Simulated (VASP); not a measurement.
All values below come from PBE GGA, VASP's PBE PAW potentials (set 64) (plane waves; VASP).

VASP ran on this input.

### KPOINTS
```
K-points
0
G
  8 8 8
```

File POSCAR:
```
Cu3Au
1
    3.7439943983     0.0000000000     0.0000000000
    0.0000000000     3.7439943983     0.0000000000
    0.0000000000     0.0000000000     3.7439943983
Cu Au
3 1
Direct
  0.0000000000   0.5000000000   0.5000000000
  0.5000000000   0.0000000000   0.5000000000
  0.5000000000   0.5000000000   0.0000000000
  0.0000000000   0.0000000000   0.0000000000
```

### INCAR
```
# general
SYSTEM =Cu3Au
PREC   =Accurate
ENCUT  =500
LREAL  =.FALSE.
LASPH  =.TRUE.   # aspherical one-centre terms

# electronic loop
EDIFF  =1E-6   # SCF stop (eV)
NELM   =100   # most electronic steps
ALGO   =Normal   # blocked Davidson
LMAXMIX=6

# smearing
ISMEAR =1   # Methfessel-Paxton
SIGMA  =0.1

# functional
GGA    =PE   # PBE

# ions
IBRION =2   # conjugate gradients
NSW    =40
ISIF   =3   # ions, shape and volume
EDIFFG =-0.02   # ionic stop
PSTRESS=100   # kbar

# output
LWAVE  =.FALSE.
LCHARG =.FALSE.
```

POTCAR, in this order: Cu Au (PBE.64 set). Program: vasp_std.

Output of the run:

File OUTCAR:
```
 ion  position               nearest neighbor table
   1  0.000  0.500  0.500-   2 2.65   3 2.65   4 2.65   3 2.65   4 2.65   2 2.65   4 2.65   4 2.65
                             2 2.65   3 2.65   3 2.65   2 2.65
   2  0.500  0.000  0.500-   1 2.65   3 2.65   4 2.65   3 2.65   4 2.65   1 2.65   3 2.65   3 2.65
                             1 2.65   4 2.65   4 2.65   1 2.65
   3  0.500  0.500  0.000-   1 2.65   2 2.65   4 2.65   1 2.65   2 2.65   2 2.65   4 2.65   2 2.65
                             1 2.65   4 2.65   1 2.65   4 2.65
   4  0.000  0.000  0.000-   1 2.65   2 2.65   3 2.65   1 2.65   2 2.65   1 2.65   3 2.65   1 2.65
                             2 2.65   3 2.65   2 2.65   3 2.65
  LATTYP: Found a simple cubic cell.
 ALAT       =     3.7439943983
 Subroutine PRICEL returns:
 Original cell was already a primitive cell.
 Subroutine GETGRP returns: Found 48 space group operations
The static configuration has the point symmetry O_h .
The dynamic configuration has the point symmetry O_h .
 Subroutine INISYM returns: Found 48 space group operations
 Subroutine IBZKPT returns following result:
 Found     35 irreducible k-points:

 Following reciprocal coordinates:
            Coordinates               Weight
  0.000000  0.000000  0.000000      1.000000
  0.125000  0.000000  0.000000      6.000000
  0.250000  0.000000  0.000000      6.000000
...
```

### OSZICAR
```
       N       E                     dE             d eps       ncg     rms          rms(c)
DAV:   1     0.352252867853E+03    0.35225E+03   -0.20194E+04  1884   0.266E+03
DAV:   2     0.164977097640E+02   -0.33576E+03   -0.32663E+03  1824   0.440E+02
DAV:   3    -0.161318312899E+02   -0.32630E+02   -0.31068E+02  2324   0.175E+02
DAV:   4    -0.171919250076E+02   -0.10601E+01   -0.10503E+01  2504   0.351E+01
DAV:   5    -0.172082789925E+02   -0.16354E-01   -0.16099E-01  2664   0.326E+00    0.157E+01
DAV:   6    -0.156769172757E+02    0.15314E+01   -0.26390E+01  2068   0.116E+02    0.734E+00
DAV:   7    -0.145928003215E+02    0.10841E+01   -0.68678E+00  2248   0.858E+01    0.504E+00
DAV:   8    -0.145807038909E+02    0.12096E-01   -0.44902E-01  2566   0.844E+00    0.331E+00
DAV:   9    -0.145815295854E+02   -0.82569E-03   -0.30243E-01  2810   0.134E+01    0.195E+00
DAV:  10    -0.145527855082E+02    0.28744E-01   -0.14148E-01  2950   0.102E+01    0.170E-01
DAV:  11    -0.145537044919E+02   -0.91898E-03   -0.13041E-02  2616   0.131E+00    0.226E-01
DAV:  12    -0.145535311723E+02    0.17332E-03   -0.34481E-04  2764   0.242E-01    0.851E-02
DAV:  13    -0.145534893358E+02    0.41837E-04   -0.20694E-04  2756   0.158E-01    0.153E-02
DAV:  14    -0.145534893558E+02   -0.20011E-07   -0.15093E-05  1976   0.417E-02    0.872E-03
DAV:  15    -0.145534894261E+02   -0.70338E-07   -0.28582E-07  1014   0.867E-03
   1 F= -.11277858E+02 E0= -.11277375E+02  d E =-.112779E+02
       N       E                     dE             d eps       ncg     rms          rms(c)
DAV:   1    -0.173339257878E+02   -0.27804E+01   -0.45096E+01  2006   0.121E+02    0.144E+01
DAV:   2    -0.156506898159E+02    0.16832E+01   -0.27607E+01  2018   0.126E+02    0.686E+00
DAV:   3    -0.143840025872E+02    0.12667E+01   -0.65162E+00  2146   0.858E+01    0.227E+00
DAV:   4    -0.143903518359E+02   -0.63492E-02   -0.52119E-01  2174   0.669E+00    0.203E+00
DAV:   5    -0.143707547944E+02    0.19597E-01   -0.18172E-01  2814   0.986E+00    0.101E+00
DAV:   6    -0.143607857464E+02    0.99690E-02   -0.26038E-02  2764   0.339E+00    0.589E-01
DAV:   7    -0.143585793633E+02    0.22064E-02   -0.13611E-02  2816   0.200E+00    0.515E-02
DAV:   8    -0.143586243634E+02   -0.45000E-04   -0.11382E-03  2018   0.350E-01    0.309E-02
DAV:   9    -0.143586236283E+02    0.73515E-06   -0.17382E-05  2360   0.524E-02    0.239E-02
DAV:  10    -0.143586217274E+02    0.19009E-05   -0.28388E-06  1332   0.472E-02    0.297E-03
DAV:  11    -0.143586219784E+02   -0.25097E-06   -0.16109E-06  1096   0.109E-02
   2 F= -.11271556E+02 E0= -.11270396E+02  d E =0.630263E-02
       N       E                     dE             d eps       ncg     rms          rms(c)
DAV:   1    -0.152449844678E+02   -0.88636E+00   -0.12907E+01  2020   0.693E+01    0.674E+00
DAV:   2    -0.146930516147E+02    0.55193E+00   -0.55465E+00  1952   0.578E+01    0.259E+00
DAV:   3    -0.145137204241E+02    0.17933E+00   -0.11987E+00  2096   0.303E+01    0.164E+00
DAV:   4    -0.144947773320E+02    0.18943E-01   -0.52024E-02  2678   0.500E+00    0.107E+00
DAV:   5    -0.144877507814E+02    0.70266E-02   -0.30386E-02  2864   0.428E+00    0.484E-01
DAV:   6    -0.144860634638E+02    0.16873E-02   -0.65004E-03  2828   0.159E+00    0.138E-01
DAV:   7    -0.144860254460E+02    0.38018E-04   -0.15678E-03  2810   0.568E-01    0.434E-02
DAV:   8    -0.144860215935E+02    0.38525E-05   -0.16432E-04  2564   0.167E-01    0.122E-02
DAV:   9    -0.144860209534E+02    0.64013E-06   -0.64694E-06  1966   0.340E-02
   3 F= -.11301562E+02 E0= -.11300794E+02  d E =-.237032E-01
```

File OUTCAR:
```
------------------------ aborting loop because EDIFF is reached ----------------------------------------
  FORCE on cell =-STRESS in cart. coord.  units (eV):
  Direction    XX          YY          ZZ          XY          YZ          ZX
  --------------------------------------------------------------------------------------
  Total        3.1742296      3.1742296      3.1742296      0.0000000      0.0000000     -0.0000000
  in kB       99.6787580     99.6787580     99.6787580      0.0000000      0.0000000     -0.0000000
  external PRESSURE =      -0.3212420 kB  Pullay stress =     100.0000000 kB
  volume of cell :       51.02
      direct lattice vectors                 reciprocal lattice vectors
     3.708931120  0.000000000 -0.000000000     0.269619458  0.000000000 -0.000000000
     0.000000000  3.708931120  0.000000000    -0.000000000  0.269619458 -0.000000000
     0.000000000  0.000000000  3.708931120     0.000000000 -0.000000000  0.269619458
  FREE ENERGIE OF THE ION-ELECTRON SYSTEM (eV)
  ---------------------------------------------------
  free  energy   TOTEN  =       -14.4860209534 eV

  energy  without entropy=      -14.4837187890  energy(sigma->0) =      -14.48525357
  enthalpy is  TOTEN    =       -11.3015615146 eV   P V=        3.1844594387

 reached required accuracy - stopping structural energy minimisation
```
(Selected blocks of OUTCAR.)

CONTCAR:
```
Cu3Au
   1.00000000000000
     3.7089311202292237    0.0000000000000000   -0.0000000000000000
     0.0000000000000000    3.7089311202292237    0.0000000000000000
     0.0000000000000000    0.0000000000000000    3.7089311202292237
  Cu              Au
     3     1
Direct
     0.0000000000000000    0.5000000000000000    0.5000000000000000
     0.5000000000000000    0.0000000000000000    0.5000000000000000
     0.5000000000000000    0.5000000000000000    0.0000000000000000
     0.0000000000000000    0.0000000000000000    0.0000000000000000
```

Energy and stress use the plane-wave basis of the starting cell.

The compound is Cu3Au in the L1_2 structure. This run relaxes it under an external pressure of 10 GPa. Symmetry was kept, so distortions that lower it aren't found.
